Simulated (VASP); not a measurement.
Level of theory: PBE GGA, VASP's PBE PAW potentials (set 64) (plane waves; VASP 6.6.1).

Input for VASP

### INCAR
```
SYSTEM=CuI
PREC=Accurate; ENCUT=480; LREAL=F
LASPH=T
EDIFF=1E-7; NELM=100; ALGO=Normal
LMAXMIX=4
ISMEAR=0; SIGMA=0.05
GGA=PE
IBRION=2; NSW=40; ISIF=3
EDIFFG=-0.01; PSTRESS=300
LWAVE=F; LCHARG=F
```

### POSCAR
```
CuI
1
   -0.0000000000     2.7246675943     2.7246675943
    2.7246675943    -0.0000000000     2.7246675943
    2.7246675943     2.7246675943    -0.0000000000
Cu I
1 1
Direct
  0.0000000000   0.0000000000   0.0000000000
  0.2500000000   0.2500000000   0.2500000000
```

KPOINTS:
```
Regular mesh
0
gamma
 8 8 8
```

POTCAR, in this order: Cu I (PBE.64 set). Program: vasp_std.

Output

File OSZICAR:
```
       N       E                     dE             d eps       ncg     rms          rms(c)
DAV:   1     0.111086915089E+03    0.11109E+03   -0.81275E+03   762   0.154E+03
DAV:   2     0.307486511157E+01   -0.10801E+03   -0.10234E+03   764   0.286E+02
DAV:   3    -0.474866437677E+01   -0.78235E+01   -0.76405E+01   979   0.882E+01
DAV:   4    -0.498030779581E+01   -0.23164E+00   -0.23150E+00   919   0.133E+01
DAV:   5    -0.498762468974E+01   -0.73169E-02   -0.73168E-02  1102   0.256E+00    0.843E+00
DAV:   6    -0.481472698805E+01    0.17290E+00   -0.66640E+00   809   0.868E+01    0.546E+00
DAV:   7    -0.451059473461E+01    0.30413E+00   -0.15619E+00   884   0.506E+01    0.295E+00
DAV:   8    -0.450872022029E+01    0.18745E-02   -0.81071E-02  1145   0.507E+00    0.723E-01
DAV:   9    -0.450177262042E+01    0.69476E-02   -0.33079E-02   919   0.671E+00    0.136E-01
DAV:  10    -0.450203975584E+01   -0.26714E-03   -0.16305E-03  1166   0.574E-01    0.790E-02
DAV:  11    -0.450209496144E+01   -0.55206E-04   -0.41112E-04   967   0.717E-01    0.518E-02
DAV:  12    -0.450208369283E+01    0.11269E-04   -0.55492E-05   929   0.253E-01    0.156E-02
DAV:  13    -0.450208413505E+01   -0.44221E-06   -0.91797E-06  1203   0.986E-02    0.607E-03
DAV:  14    -0.450208389446E+01    0.24059E-06   -0.11785E-06   824   0.897E-03    0.367E-03
DAV:  15    -0.450208389508E+01   -0.62232E-09   -0.13069E-08   462   0.168E-03
   1 F= 0.30728919E+01 E0= 0.30728919E+01  d E =0.307289E+01
       N       E                     dE             d eps       ncg     rms          rms(c)
DAV:   1    -0.448523305539E+01    0.16851E-01   -0.24758E-02   789   0.441E+00    0.316E-01
DAV:   2    -0.448432907259E+01    0.90398E-03   -0.14855E-02   819   0.456E+00    0.137E-01
DAV:   3    -0.448372417921E+01    0.60489E-03   -0.30135E-03   819   0.216E+00    0.548E-02
DAV:   4    -0.448366984993E+01    0.54329E-04   -0.16489E-04   874   0.130E-01    0.171E-02
DAV:   5    -0.448366738832E+01    0.24616E-05   -0.80553E-06  1060   0.932E-02    0.115E-02
DAV:   6    -0.448366668050E+01    0.70781E-06   -0.19038E-06  1151   0.176E-02    0.269E-03
DAV:   7    -0.448366661871E+01    0.61792E-07   -0.14757E-07   489   0.168E-02
   2 F= 0.30729450E+01 E0= 0.30729450E+01  d E =0.531169E-04
       N       E                     dE             d eps       ncg     rms          rms(c)
DAV:   1    -0.449754746702E+01   -0.13881E-01   -0.12495E-02   784   0.314E+00    0.222E-01
DAV:   2    -0.449708061320E+01    0.46685E-03   -0.72806E-03   819   0.322E+00    0.949E-02
DAV:   3    -0.449678851129E+01    0.29210E-03   -0.14701E-03   814   0.150E+00    0.393E-02
DAV:   4    -0.449675849869E+01    0.30013E-04   -0.84638E-05   890   0.107E-01    0.118E-02
DAV:   5    -0.449675716786E+01    0.13308E-05   -0.36014E-06  1124   0.573E-02    0.822E-03
DAV:   6    -0.449675649678E+01    0.67108E-06   -0.84111E-07  1151   0.132E-02    0.156E-03
DAV:   7    -0.449675650179E+01   -0.50090E-08   -0.58359E-08   392   0.106E-02
   3 F= 0.30728814E+01 E0= 0.30728814E+01  d E =-.104178E-04
```

### OUTCAR
```
------------------------ aborting loop because EDIFF is reached ----------------------------------------
  FORCE on cell =-STRESS in cart. coord.  units (eV):
  Direction    XX          YY          ZZ          XY          YZ          ZX
  --------------------------------------------------------------------------------------
  Total        7.5744671      7.5744671      7.5744671     -0.0000000      0.0000000      0.0000000
  in kB      300.1913896    300.1913896    300.1913896     -0.0000000      0.0000000      0.0000000
  external PRESSURE =       0.1913896 kB  Pullay stress =     300.0000000 kB
  volume of cell :       40.43
      direct lattice vectors                 reciprocal lattice vectors
    -0.000000000  2.724027452  2.724027452    -0.183551748  0.183551748  0.183551748
     2.724027452 -0.000000000  2.724027452     0.183551748 -0.183551748  0.183551748
     2.724027452  2.724027452 -0.000000000     0.183551748  0.183551748 -0.183551748
  FREE ENERGIE OF THE ION-ELECTRON SYSTEM (eV)
  ---------------------------------------------------
  free  energy   TOTEN  =        -4.4967565018 eV

  energy  without entropy=       -4.4967565018  energy(sigma->0) =       -4.49675650
  enthalpy is  TOTEN    =         3.0728814489 eV   P V=        7.5696379507

 reached required accuracy - stopping structural energy minimisation
```
(Selected blocks of OUTCAR.)

File CONTCAR:
```
CuI
   1.00000000000000
    -0.0000000000000000    2.7240274523859438    2.7240274523859438
     2.7240274523859438   -0.0000000000000000    2.7240274523859438
     2.7240274523859438    2.7240274523859438   -0.0000000000000000
  Cu              I
     1     1
Direct
     0.0000000000000000    0.0000000000000000    0.0000000000000000
     0.2500000000000000    0.2500000000000000    0.2500000000000000
```

**OUTCAR**
```
 val. band max:        8.6191901540   @ k =   0.0000   0.0000   0.0000

 cond. band min:      10.5485499159   @ k =   0.5000   0.5000   0.0000


 Fermi energy:         8.9074979883

 k-point     1 :       0.0000    0.0000    0.0000
  band No.  band energies     occupation
      1      -7.5894      2.00000
      2       3.0855      2.00000
      3       3.0855      2.00000
      4       3.0855      2.00000
      5       4.9754      2.00000
      6       4.9754      2.00000
      7       8.6192      2.00000
      8       8.6192      2.00000
      9       8.6192      2.00000
     10      10.8405      0.00000
     11      12.9983      0.00000
     12      12.9983      0.00000
     13      12.9983      0.00000

 k-point     2 :       0.1250    0.0000    0.0000
  band No.  band energies     occupation
      1      -7.4481      2.00000
      2       2.7993      2.00000
      3       3.1086      2.00000
      4       3.1086      2.00000
      5       4.9621      2.00000
      6       4.9621      2.00000
      7       7.5100      2.00000
      8       8.3714      2.00000
      9       8.3714      2.00000
     10      11.4543      0.00000
     11      13.3310      0.00000
     12      13.3442      0.00000
     13      13.3442      0.00000

 k-point     3 :       0.2500    0.0000    0.0000
  band No.  band energies     occupation
      1      -7.0707      2.00000
      2       2.0126      2.00000
      3       3.1574      2.00000
      4       3.1574      2.00000
      5       4.9525      2.00000
      6       4.9525      2.00000
      7       6.1396      2.00000
      8       7.8681      2.00000
      9       7.8681      2.00000
     10      11.3567      0.00000
     11      13.7996      0.00000
     12      13.7996      0.00000
     13      14.9814      0.00000

 k-point     4 :       0.3750    0.0000    0.0000
  band No.  band energies     occupation
      1      -6.6234      2.00000
      2       1.0914      2.00000
      3       3.1936      2.00000
...
```

Unless said otherwise, spin-orbit coupling is left out, though it shifts the bands of the heavy elements here.

The compound is CuI in the zinc blende structure. This run relaxes it under an external pressure of 30 GPa, where the zinc blende phase is hypothetical: real CuI turns into denser phases at much lower pressure. Symmetry was kept, so distortions that lower it aren't found.
